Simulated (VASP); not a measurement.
Output of a VASP run:

### OSZICAR
```
       N       E                     dE             d eps       ncg     rms          rms(c)
DAV:   1     0.227436385004E+03    0.22744E+03   -0.11554E+04   432   0.132E+03
DAV:   2     0.975689185826E+01   -0.21768E+03   -0.21312E+03   556   0.314E+02
DAV:   3    -0.828498087326E+01   -0.18042E+02   -0.17983E+02   534   0.989E+01
DAV:   4    -0.884381498117E+01   -0.55883E+00   -0.55852E+00   600   0.243E+01
DAV:   5    -0.884877467701E+01   -0.49597E-02   -0.49595E-02   528   0.198E+00    0.316E+00
DAV:   6    -0.862255945412E+01    0.22622E+00   -0.56962E-01   530   0.522E+00    0.214E+00
DAV:   7    -0.861508258465E+01    0.74769E-02   -0.21377E-01   520   0.236E+00    0.111E+00
DAV:   8    -0.861828660302E+01   -0.32040E-02   -0.27398E-02   446   0.158E+00    0.227E-01
DAV:   9    -0.861819740096E+01    0.89202E-04   -0.44706E-03   476   0.540E-01    0.992E-02
DAV:  10    -0.861835843012E+01   -0.16103E-03   -0.53708E-04   454   0.188E-01    0.333E-02
DAV:  11    -0.861838682602E+01   -0.28396E-04   -0.71327E-05   500   0.510E-02    0.142E-02
DAV:  12    -0.861838723398E+01   -0.40795E-06   -0.15183E-05   526   0.227E-02    0.500E-03
DAV:  13    -0.861838740151E+01   -0.16753E-06   -0.12872E-06   384   0.657E-03
   1 F= -.86183874E+01 E0= -.86183874E+01  d E =-.479478E-15
```

### OUTCAR
```
------------------------ aborting loop because EDIFF is reached ----------------------------------------
  FORCE on cell =-STRESS in cart. coord.  units (eV):
  Direction    XX          YY          ZZ          XY          YZ          ZX
  --------------------------------------------------------------------------------------
  Total       -0.0052768     -0.0052769      0.0204749      0.0000000      0.0000000     -0.0000000
  in kB       -0.0589905     -0.0589905      0.2288913      0.0000000      0.0000000     -0.0000000
  external PRESSURE =       0.0369701 kB  Pullay stress =       0.0000000 kB
  volume of cell :      143.32
      direct lattice vectors                 reciprocal lattice vectors
     2.337364335 -4.048433955  0.000000000     0.213916159 -0.123504547  0.000000000
     2.337364335  4.048433955  0.000000000     0.213916159  0.123504547  0.000000000
     0.000000000  0.000000000  7.572857096     0.000000000  0.000000000  0.132050557
  FREE ENERGIE OF THE ION-ELECTRON SYSTEM (eV)
  ---------------------------------------------------
  free  energy   TOTEN  =        -8.6183874015 eV

  energy  without entropy=       -8.6183874015  energy(sigma->0) =       -8.61838740
```
(Selected blocks of OUTCAR.)

**POSCAR**
```
PbI2
1
    2.3373643354    -4.0484339551     0.0000000000
    2.3373643354     4.0484339551     0.0000000000
    0.0000000000    -0.0000000000     7.5728570962
Pb I
1 2
Direct
  1.0000000000   0.0000000000   0.0000000000
  0.3333330000   0.6666670000   0.2457358495
  0.6666670000   0.3333330000   0.7542641505
```

Question: Write an INCAR and KPOINTS that could have produced this output.

Answer: Several could match; the one computed here: the input of the run itself, PBE GGA, plane waves, VASP's PBE PAW potentials (set 64).

INCAR:
```
SYSTEM = PbI2
PREC = Accurate
ENCUT = 520
EDIFF = 1E-6
NELM = 100
ALGO = Normal
LREAL = .FALSE.
LASPH = .TRUE.
ISMEAR = 0
SIGMA = 0.05
GGA = PE
LMAXMIX = 4
LWAVE = .FALSE.
LCHARG = .TRUE.
```

**KPOINTS**
```
Automatic mesh
0
Gamma
5 5 3
0 0 0
```

POTCAR, in this order: Pb_d I (PBE.64 set). Program: vasp_std.

Without a dispersion term in the relaxation, distances and binding between the weakly bound layers, chains or molecules are unreliable, and so is what depends on them.

The compound is PbI2 in the 1T layered structure. It was relaxed first, which changed the volume by +14 %.
